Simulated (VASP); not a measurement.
Consider the following.

```
CELL_PARAMETERS angstrom
     11.52221     0.00000     0.00000
      0.00000    11.52221     0.00000
      0.00000     0.00000    11.52221
ATOMIC_POSITIONS crystal
  Ga 0.50000 0.00000 0.00000
  Ga 0.75000 0.25000 0.00000
  Ga 0.75000 0.00000 0.25000
  Ga 0.00000 0.00000 0.00000
  Ga 0.25000 0.25000 0.00000
  Ga 0.50000 0.50000 0.00000
  Ga 0.75000 0.75000 0.00000
  Ga 0.25000 0.00000 0.25000
  Ga 0.50000 0.25000 0.25000
  Ga 0.75000 0.50000 0.25000
  Ga 0.50000 0.00000 0.50000
  Ga 0.75000 0.25000 0.50000
  Ga 0.75000 0.00000 0.75000
  Ga 0.00000 0.50000 0.00000
  Ga 0.25000 0.75000 0.00000
  Ga 0.00000 0.25000 0.25000
  Ga 0.25000 0.50000 0.25000
  Ga 0.50000 0.75000 0.25000
  Ga 0.00000 0.00000 0.50000
  Ga 0.25000 0.25000 0.50000
  Ga 0.75000 0.75000 0.50000
  Ga 0.25000 0.00000 0.75000
  Ga 0.50000 0.25000 0.75000
  Ga 0.75000 0.50000 0.75000
  Ga 0.00000 0.75000 0.25000
  Ga 0.00000 0.50000 0.50000
  Ga 0.25000 0.75000 0.50000
  Ga 0.00000 0.25000 0.75000
  Ga 0.25000 0.50000 0.75000
  Ga 0.50000 0.75000 0.75000
  Ga 0.00000 0.75000 0.75000
  As 0.62500 0.12500 0.12500
  As 0.87500 0.37500 0.12500
  As 0.87500 0.12500 0.37500
  As 0.12500 0.12500 0.12500
  As 0.37500 0.37500 0.12500
  As 0.62500 0.62500 0.12500
  As 0.87500 0.87500 0.12500
  As 0.37500 0.12500 0.37500
  As 0.62541 0.37913 0.37852
  As 0.87500 0.62500 0.37500
  As 0.62500 0.12500 0.62500
  As 0.87500 0.37500 0.62500
  As 0.87500 0.12500 0.87500
  As 0.12500 0.62500 0.12500
  As 0.37500 0.87500 0.12500
  As 0.12500 0.37500 0.37500
  As 0.37594 0.62669 0.37536
  As 0.62500 0.87500 0.37500
  As 0.12500 0.12500 0.62500
  As 0.37607 0.37915 0.62647
  As 0.62289 0.62138 0.62654
  As 0.87500 0.87500 0.62500
  As 0.37500 0.12500 0.87500
  As 0.62500 0.37500 0.87500
  As 0.87500 0.62500 0.87500
  As 0.12500 0.87500 0.37500
  As 0.12500 0.62500 0.62500
  As 0.37500 0.87500 0.62500
  As 0.12500 0.37500 0.87500
  As 0.37500 0.62500 0.87500
  As 0.62500 0.87500 0.87500
  As 0.12500 0.87500 0.87500
  Be 0.49953 0.49756 0.50341
```
Cell charge -3.

Computed with PBE GGA, VASP's PBE PAW potentials (set 64) (plane waves; VASP). Run with PREC = Normal, LREAL = Auto, ISYM = 0, NELECT = 258.0, EDIFF = 1E-5, 400 eV cut-off, 1×1×1 Γ-centred mesh, Gaussian smearing of 0.050 eV, potentials Ga As Be.

The cell is charged, with a uniform compensating background. The supercell is sampled at Γ alone, which is coarse: total energies, pressure and levels can be off, energies of defects by several tenths of an eV.

### Question
The ions are relaxed. Predict the relaxed structure.

### Answer

```
CELL_PARAMETERS angstrom
     11.52221     0.00000     0.00000
      0.00000    11.52221     0.00000
      0.00000     0.00000    11.52221
ATOMIC_POSITIONS crystal
  Ga 0.50000 0.00020 0.00016
  Ga 0.74948 0.25044 0.99986
  Ga 0.74943 0.99955 0.25070
  Ga 0.00000 0.00002 0.00000
  Ga 0.25068 0.25066 0.00063
  Ga 0.49999 0.49997 0.00017
  Ga 0.74939 0.74947 0.00046
  Ga 0.25066 0.00069 0.25070
  Ga 0.50226 0.25393 0.25401
  Ga 0.74635 0.49813 0.25381
  Ga 0.49999 0.00004 0.50002
  Ga 0.74641 0.25371 0.49811
  Ga 0.74938 0.00047 0.74944
  Ga 0.99990 0.50000 0.00022
  Ga 0.25046 0.74961 0.99982
  Ga 0.00052 0.25067 0.25065
  Ga 0.25377 0.50217 0.25380
  Ga 0.49796 0.74644 0.25371
  Ga 0.99986 0.00006 0.50005
  Ga 0.25363 0.25370 0.50221
  Ga 0.74627 0.74627 0.50224
  Ga 0.25059 0.99959 0.74945
  Ga 0.49812 0.25359 0.74660
  Ga 0.74651 0.50183 0.74670
  Ga 0.99958 0.74957 0.25067
  Ga 0.00005 0.50000 0.50003
  Ga 0.25362 0.74647 0.49799
  Ga 0.99970 0.25054 0.74951
  Ga 0.25333 0.49828 0.74679
  Ga 0.50185 0.74648 0.74669
  Ga 0.00036 0.74955 0.74939
  As 0.62459 0.12590 0.12606
  As 0.87411 0.37542 0.12600
  As 0.87420 0.12589 0.37541
  As 0.12512 0.12518 0.12514
  As 0.37530 0.37525 0.12592
  As 0.62476 0.62483 0.12579
  As 0.87487 0.87492 0.12515
  As 0.37530 0.12590 0.37533
  As 0.61638 0.38389 0.38402
  As 0.87429 0.62486 0.37533
  As 0.62478 0.12574 0.62481
  As 0.87437 0.37522 0.62488
  As 0.87487 0.12515 0.87492
  As 0.12580 0.62462 0.12596
  As 0.37541 0.87431 0.12592
  As 0.12582 0.37528 0.37527
  As 0.38372 0.61641 0.38386
  As 0.62480 0.87424 0.37534
  As 0.12580 0.12579 0.62461
  As 0.38324 0.38349 0.61714
  As 0.61651 0.61653 0.61713
  As 0.87412 0.87423 0.62462
  As 0.37538 0.12583 0.87430
  As 0.62485 0.37514 0.87451
  As 0.87425 0.62464 0.87429
  As 0.12580 0.87434 0.37545
  As 0.12568 0.62488 0.62480
  As 0.37524 0.87431 0.62482
  As 0.12574 0.37542 0.87443
  As 0.37515 0.62488 0.87454
  As 0.62457 0.87433 0.87433
  As 0.12512 0.87492 0.87489
  Be 0.49980 0.50004 0.50074
```
Cell charge -3.

### Question
How much energy does the relaxation gain?

### Answer
The energy (σ→0) changes by -6.3 meV/atom, in 10 ionic steps.

The cell is a supercell with a defect, built from GaAs (zinc blende): Be_Ga, charge -3. The run is not spin-polarised, so no state with unpaired spins was tried.
